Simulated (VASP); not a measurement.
Computed with PBE GGA, VASP's PBE PAW potentials (set 64) (plane waves; VASP 6.6.1).

VASP ran on this input.

**KPOINTS**
```
Automatic
0
G
  1 1 1
0 0 0
```

File POSCAR:
```
Sn36Se36
1
    6.4302169578   -17.9705158530     0.0000000000
    6.4302169578    17.9705158530     0.0000000000
    0.0000000000     0.0000000000     8.5768989615
Sn Se
36 36
Direct
  0.0425370105   0.2907959895   0.1250000000
  0.2907959895   0.0425370105   0.3750000000
  0.0425370105   0.2907959895   0.6250000000
  0.2907959895   0.0425370105   0.8750000000
  0.0425370105   0.6241289895   0.1250000000
  0.2907959895   0.3758710105   0.3750000000
  0.0425370105   0.6241289895   0.6250000000
  0.2907959895   0.3758710105   0.8750000000
  0.0425370105   0.9574629895   0.1250000000
  0.2907959895   0.7092040105   0.3750000000
  0.0425370105   0.9574629895   0.6250000000
  0.2907959895   0.7092040105   0.8750000000
  0.3758710105   0.2907959895   0.1250000000
  0.6241289895   0.0425370105   0.3750000000
  0.3758710105   0.2907959895   0.6250000000
  0.6241289895   0.0425370105   0.8750000000
  0.3758710105   0.6241289895   0.1250000000
  0.6241289895   0.3758710105   0.3750000000
  0.3758710105   0.6241289895   0.6250000000
  0.6241289895   0.3758710105   0.8750000000
  0.3758710105   0.9574629895   0.1250000000
  0.6241289895   0.7092040105   0.3750000000
  0.3758710105   0.9574629895   0.6250000000
  0.6241289895   0.7092040105   0.8750000000
  0.7092040105   0.2907959895   0.1250000000
  0.9574629895   0.0425370105   0.3750000000
  0.7092040105   0.2907959895   0.6250000000
  0.9574629895   0.0425370105   0.8750000000
  0.7092040105   0.6241289895   0.1250000000
  0.9574629895   0.3758710105   0.3750000000
  0.7092040105   0.6241289895   0.6250000000
  0.9574629895   0.3758710105   0.8750000000
  0.7092040105   0.9574629895   0.1250000000
  0.9574629895   0.7092040105   0.3750000000
  0.7092040105   0.9574629895   0.6250000000
  0.9574629895   0.7092040105   0.8750000000
  0.1183042837   0.2150297163   0.1250000000
  0.2150297163   0.1183042837   0.3750000000
  0.1183042837   0.2150297163   0.6250000000
  0.2150297163   0.1183042837   0.8750000000
  0.1183042837   0.5483627163   0.1250000000
  0.2150297163   0.4516372837   0.3750000000
  0.1183042837   0.5483627163   0.6250000000
  0.2150297163   0.4516372837   0.8750000000
  0.1183042837   0.8816957163   0.1250000000
  0.2150297163   0.7849702837   0.3750000000
  0.1183042837   0.8816957163   0.6250000000
  0.2150297163   0.7849702837   0.8750000000
  0.4516372837   0.2150297163   0.1250000000
  0.5483627163   0.1183042837   0.3750000000
  0.4516372837   0.2150297163   0.6250000000
  0.5483627163   0.1183042837   0.8750000000
  0.4516372837   0.5483627163   0.1250000000
  0.5483627163   0.4516372837   0.3750000000
  0.4516372837   0.5483627163   0.6250000000
  0.5483627163   0.4516372837   0.8750000000
  0.4516372837   0.8816957163   0.1250000000
  0.5483627163   0.7849702837   0.3750000000
  0.4516372837   0.8816957163   0.6250000000
  0.5483627163   0.7849702837   0.8750000000
  0.7849702837   0.2150297163   0.1250000000
  0.8816957163   0.1183042837   0.3750000000
  0.7849702837   0.2150297163   0.6250000000
  0.8816957163   0.1183042837   0.8750000000
  0.7849702837   0.5483627163   0.1250000000
  0.8816957163   0.4516372837   0.3750000000
  0.7849702837   0.5483627163   0.6250000000
  0.8816957163   0.4516372837   0.8750000000
  0.7849702837   0.8816957163   0.1250000000
  0.8816957163   0.7849702837   0.3750000000
  0.7849702837   0.8816957163   0.6250000000
  0.8816957163   0.7849702837   0.8750000000
```

### INCAR
```
ALGO = Fast
EDIFF = 1E-6
ENCUT = 400
GGA = PE
ISMEAR = 0
LASPH = .True.
LCHARG = .False.
LMAXMIX = 4
LORBIT = 11
LREAL = Auto
LVHAR = .True.
LWAVE = .False.
NELM = 100
NELMIN = 4
PREC = Normal
SIGMA = 0.05
SYMPREC = 1E-4
SYSTEM = Sn36Se36
```

POTCAR, in this order: Sn Se (PBE.64 set). Program: vasp_gam. Read from the step before: WAVECAR.

What VASP printed:

**OUTCAR**
```
 ion  position               nearest neighbor table
   1  0.043  0.291  0.125-  37 2.72  62 3.04  64 3.04  42 3.04  44 3.04  32 3.73  30 3.73
   2  0.291  0.043  0.375-  38 2.72  45 3.04  47 3.04  49 3.04  51 3.04  23 3.73  21 3.73
   3  0.043  0.291  0.625-  39 2.72  62 3.04  64 3.04  42 3.04  44 3.04  32 3.73  30 3.73
   4  0.291  0.043  0.875-  40 2.72  45 3.04  47 3.04  49 3.04  51 3.04  23 3.73  21 3.73
   5  0.043  0.624  0.125-  41 2.72  66 3.04  68 3.04  46 3.04  48 3.04  36 3.73  34 3.73
   6  0.291  0.376  0.375-  42 2.72  39 3.04  37 3.04  53 3.04  55 3.04  15 3.73  13 3.73
   7  0.043  0.624  0.625-  43 2.72  66 3.04  68 3.04  46 3.04  48 3.04  36 3.73  34 3.73
   8  0.291  0.376  0.875-  44 2.72  39 3.04  37 3.04  53 3.04  55 3.04  15 3.73  13 3.73
   9  0.043  0.957  0.125-  45 2.72  40 3.04  38 3.04  70 3.04  72 3.04  28 3.73  26 3.73
  10  0.291  0.709  0.375-  46 2.72  43 3.04  41 3.04  57 3.04  59 3.04  19 3.73  17 3.73
  11  0.043  0.957  0.625-  47 2.72  40 3.04  38 3.04  70 3.04  72 3.04  28 3.73  26 3.73
  12  0.291  0.709  0.875-  48 2.72  43 3.04  41 3.04  57 3.04  59 3.04  19 3.73  17 3.73
  13  0.376  0.291  0.125-  49 2.72  40 3.04  38 3.04  54 3.04  56 3.04   8 3.73   6 3.73
  14  0.624  0.043  0.375-  50 2.72  57 3.04  59 3.04  61 3.04  63 3.04  35 3.73  33 3.73
  15  0.376  0.291  0.625-  51 2.72  40 3.04  38 3.04  54 3.04  56 3.04   8 3.73   6 3.73
  16  0.624  0.043  0.875-  52 2.72  57 3.04  59 3.04  61 3.04  63 3.04  35 3.73  33 3.73
  17  0.376  0.624  0.125-  53 2.72  44 3.04  42 3.04  58 3.04  60 3.04  12 3.73  10 3.73
  18  0.624  0.376  0.375-  54 2.72  51 3.04  49 3.04  65 3.04  67 3.04  27 3.73  25 3.73
  19  0.376  0.624  0.625-  55 2.72  44 3.04  42 3.04  58 3.04  60 3.04  12 3.73  10 3.73
  20  0.624  0.376  0.875-  56 2.72  51 3.04  49 3.04  65 3.04  67 3.04  27 3.73  25 3.73
  21  0.376  0.957  0.125-  57 2.72  52 3.04  50 3.04  48 3.04  46 3.04   4 3.73   2 3.73
  22  0.624  0.709  0.375-  58 2.72  69 3.04  71 3.04  55 3.04  53 3.04  31 3.73  29 3.73
  23  0.376  0.957  0.625-  59 2.72  52 3.04  50 3.04  48 3.04  46 3.04   4 3.73   2 3.73
  24  0.624  0.709  0.875-  60 2.72  69 3.04  71 3.04  55 3.04  53 3.04  31 3.73  29 3.73
...
```

OSZICAR:
```
       N       E                     dE             d eps       ncg     rms          rms(c)
DAV:   1    -0.292083484620E+03   -0.29208E+03   -0.27682E-05   496   0.727E-03    0.416E-03
RMM:   2    -0.292083483644E+03    0.97573E-06   -0.54715E-06   369   0.303E-03    0.136E-03
RMM:   3    -0.292083483508E+03    0.13558E-06   -0.27882E-06   347   0.182E-03    0.607E-04
RMM:   4    -0.292083483483E+03    0.25188E-07   -0.45676E-07   253   0.906E-04
   1 F= -.29208348E+03 E0= -.29208348E+03  d E =-.282646E-14
```

**OUTCAR**
```
------------------------ aborting loop because EDIFF is reached ----------------------------------------
  FORCE on cell =-STRESS in cart. coord.  units (eV):
  Direction    XX          YY          ZZ          XY          YZ          ZX
  --------------------------------------------------------------------------------------
  Total       -2.6140747     -4.8320975     27.7259108      0.0000000      0.0000000      0.0000000
  in kB       -2.1129155     -3.9057083     22.4104173      0.0000000      0.0000000      0.0000000
  external PRESSURE =       5.4639312 kB  Pullay stress =       0.0000000 kB
  volume of cell :     1982.20
      direct lattice vectors                 reciprocal lattice vectors
     6.430216958-17.970515853  0.000000000     0.077757874 -0.027823353  0.000000000
     6.430216958 17.970515853  0.000000000     0.077757874  0.027823353  0.000000000
     0.000000000  0.000000000  8.576898961     0.000000000  0.000000000  0.116592256
 POSITION                                       TOTAL-FORCE (eV/Angst)
 -----------------------------------------------------------------------------------
      2.14340      4.46134      1.07211        -0.000000     -0.026453      0.000000
      2.14340     -4.46134      3.21634        -0.000000      0.026453      0.000000
      2.14340      4.46134      5.36056        -0.000000     -0.026453      0.000000
      2.14340     -4.46134      7.50479         0.000000      0.026453     -0.000000
      4.28681     10.45151      1.07211        -0.000000     -0.026453     -0.000000
      4.28681      1.52884      3.21634        -0.000000      0.026453      0.000000
      4.28681     10.45151      5.36056        -0.000000     -0.026453     -0.000000
      4.28681      1.52884      7.50479        -0.000000      0.026453     -0.000000
      6.43022     16.44169      1.07211        -0.000000     -0.026453      0.000000
      6.43022      7.51901      3.21634        -0.000000      0.026453     -0.000000
      6.43022     16.44169      5.36056        -0.000000     -0.026453     -0.000000
      6.43022      7.51901      7.50479         0.000000      0.026453     -0.000000
      4.28681     -1.52884      1.07211        -0.000000     -0.026453     -0.000000
      4.28681    -10.45151      3.21634        -0.000000      0.026453      0.000000
      4.28681     -1.52884      5.36056        -0.000000     -0.026453     -0.000000
      4.28681    -10.45151      7.50479         0.000000      0.026453     -0.000000
      6.43022      4.46132      1.07211         0.000000     -0.026453     -0.000000
      6.43022     -4.46132      3.21634        -0.000000      0.026453     -0.000000
      6.43022      4.46132      5.36056         0.000000     -0.026453     -0.000000
      6.43022     -4.46132      7.50479         0.000000      0.026453     -0.000000
      8.57363     10.45151      1.07211        -0.000000     -0.026453      0.000000
      8.57362      1.52884      3.21634        -0.000000      0.026453     -0.000000
      8.57363     10.45151      5.36056        -0.000000     -0.026453      0.000000
      8.57362      1.52884      7.50479         0.000000      0.026453      0.000000
      6.43022     -7.51901      1.07211        -0.000000     -0.026453      0.000000
      6.43022    -16.44169      3.21634        -0.000000      0.026453     -0.000000
      6.43022     -7.51901      5.36056        -0.000000     -0.026453      0.000000
      6.43022    -16.44169      7.50479         0.000000      0.026453     -0.000000
      8.57362     -1.52884      1.07211        -0.000000     -0.026453     -0.000000
      8.57363    -10.45151      3.21634         0.000000      0.026453      0.000000
      8.57362     -1.52884      5.36056        -0.000000     -0.026453      0.000000
      8.57363    -10.45151      7.50479        -0.000000      0.026453      0.000000
     10.71703      4.46134      1.07211         0.000000     -0.026453      0.000000
     10.71703     -4.46134      3.21634        -0.000000      0.026453      0.000000
     10.71703      4.46134      5.36056         0.000000     -0.026453     -0.000000
     10.71703     -4.46134      7.50479        -0.000000      0.026453      0.000000
      2.14341      1.73821      1.07211        -0.000000     -0.018658     -0.000000
      2.14341     -1.73821      3.21634         0.000000      0.018658     -0.000000
      2.14341      1.73821      5.36056         0.000000     -0.018658      0.000000
      2.14341     -1.73821      7.50479         0.000000      0.018658      0.000000
      4.28681      7.72837      1.07211         0.000000     -0.018658      0.000000
      4.28681      4.25196      3.21634         0.000000      0.018658     -0.000000
      4.28681      7.72837      5.36056        -0.000000     -0.018658     -0.000000
      4.28681      4.25196      7.50479         0.000000      0.018658      0.000000
      6.43022     13.71854      1.07211        -0.000000     -0.018658     -0.000000
      6.43022     10.24213      3.21634        -0.000000      0.018658     -0.000000
      6.43022     13.71854      5.36056        -0.000000     -0.018658      0.000000
      6.43022     10.24213      7.50479         0.000000      0.018658     -0.000000
      4.28681     -4.25196      1.07211         0.000000     -0.018658      0.000000
      4.28681     -7.72837      3.21634         0.000000      0.018658     -0.000000
      4.28681     -4.25196      5.36056         0.000000     -0.018658     -0.000000
      4.28681     -7.72837      7.50479         0.000000      0.018658      0.000000
      6.43022      1.73821      1.07211        -0.000000     -0.018658      0.000000
      6.43022     -1.73821      3.21634        -0.000000      0.018658     -0.000000
      6.43022      1.73821      5.36056         0.000000     -0.018658     -0.000000
      6.43022     -1.73821      7.50479        -0.000000      0.018658     -0.000000
      8.57362      7.72837      1.07211        -0.000000     -0.018658      0.000000
      8.57362      4.25196      3.21634        -0.000000      0.018658     -0.000000
      8.57362      7.72837      5.36056        -0.000000     -0.018658      0.000000
      8.57362      4.25196      7.50479        -0.000000      0.018658      0.000000
      6.43022    -10.24213      1.07211         0.000000     -0.018658      0.000000
      6.43022    -13.71854      3.21634         0.000000      0.018658      0.000000
      6.43022    -10.24213      5.36056         0.000000     -0.018658      0.000000
      6.43022    -13.71854      7.50479         0.000000      0.018658     -0.000000
      8.57362     -4.25196      1.07211         0.000000     -0.018658      0.000000
      8.57362     -7.72837      3.21634        -0.000000      0.018658     -0.000000
      8.57362     -4.25196      5.36056         0.000000     -0.018658      0.000000
      8.57362     -7.72837      7.50479         0.000000      0.018658     -0.000000
     10.71702      1.73821      1.07211         0.000000     -0.018658     -0.000000
     10.71702     -1.73821      3.21634         0.000000      0.018658     -0.000000
     10.71702      1.73821      5.36056         0.000000     -0.018658     -0.000000
     10.71702     -1.73821      7.50479         0.000000      0.018658      0.000000
 -----------------------------------------------------------------------------------
    total drift:                                0.000000     -0.000000     -0.000000
  FREE ENERGIE OF THE ION-ELECTRON SYSTEM (eV)
  ---------------------------------------------------
  free  energy   TOTEN  =      -292.0834834830 eV

  energy  without entropy=     -292.0834834830  energy(sigma->0) =     -292.08348348

 total charge

# of ion       s       p       d       tot
------------------------------------------
    1        1.589   1.019   0.126   2.734
    2        1.589   1.019   0.126   2.734
    3        1.589   1.019   0.126   2.734
    4        1.589   1.019   0.126   2.734
    5        1.589   1.019   0.126   2.734
    6        1.589   1.019   0.126   2.734
    7        1.589   1.019   0.126   2.734
    8        1.589   1.019   0.126   2.734
    9        1.589   1.019   0.126   2.734
   10        1.589   1.019   0.126   2.734
   11        1.589   1.019   0.126   2.734
   12        1.589   1.019   0.126   2.734
...
```
(Selected blocks of OUTCAR.)

### OUTCAR
```
 val. band max:        3.5348754189   @ k =   0.0000   0.0000   0.0000

 cond. band min:       4.7118382723   @ k =   0.0000   0.0000   0.0000


 Fermi energy:         3.8137958180

 k-point     1 :       0.0000    0.0000    0.0000
  band No.  band energies     occupation
      1      -9.7661      2.00000
      2      -9.6097      2.00000
      3      -9.6097      2.00000
      4      -9.2511      2.00000
      5      -9.2511      2.00000
      6      -9.2510      2.00000
      7      -9.2510      2.00000
      8      -9.0963      2.00000
      9      -9.0963      2.00000
     10      -8.8284      2.00000
     11      -8.8284      2.00000
     12      -8.7947      2.00000
     13      -8.7947      2.00000
     14      -8.7947      2.00000
     15      -8.7947      2.00000
     16      -8.6621      2.00000
     17      -8.6621      2.00000
     18      -8.6119      2.00000
     19      -8.6119      2.00000
     20      -8.6119      2.00000
     21      -8.6119      2.00000
     22      -8.6117      2.00000
     23      -8.6117      2.00000
     24      -8.6117      2.00000
     25      -8.6117      2.00000
     26      -8.6095      2.00000
     27      -8.6095      2.00000
     28      -8.5939      2.00000
     29      -8.5939      2.00000
     30      -8.5939      2.00000
     31      -8.5939      2.00000
     32      -8.4939      2.00000
     33      -8.4939      2.00000
     34      -8.4938      2.00000
     35      -8.4938      2.00000
     36      -8.3864      2.00000
     37      -4.0837      2.00000
     38      -4.0837      2.00000
     39      -3.6879      2.00000
     40      -3.6879      2.00000
     41      -3.6879      2.00000
     42      -3.6879      2.00000
     43      -3.6034      2.00000
     44      -3.6034      2.00000
     45      -3.6033      2.00000
     46      -3.6033      2.00000
     47      -3.3048      2.00000
     48      -3.3048      2.00000
     49      -3.0634      2.00000
     50      -3.0634      2.00000
     51      -3.0508      2.00000
...
```

The supercell is sampled at Γ alone, which is coarse: total energies, pressure and levels can be off, energies of defects by several tenths of an eV. Unless said otherwise, spin-orbit coupling is left out, though it shifts the bands of the heavy elements here.

The cell is a supercell, built from a database entry that may be metastable or hypothetical.
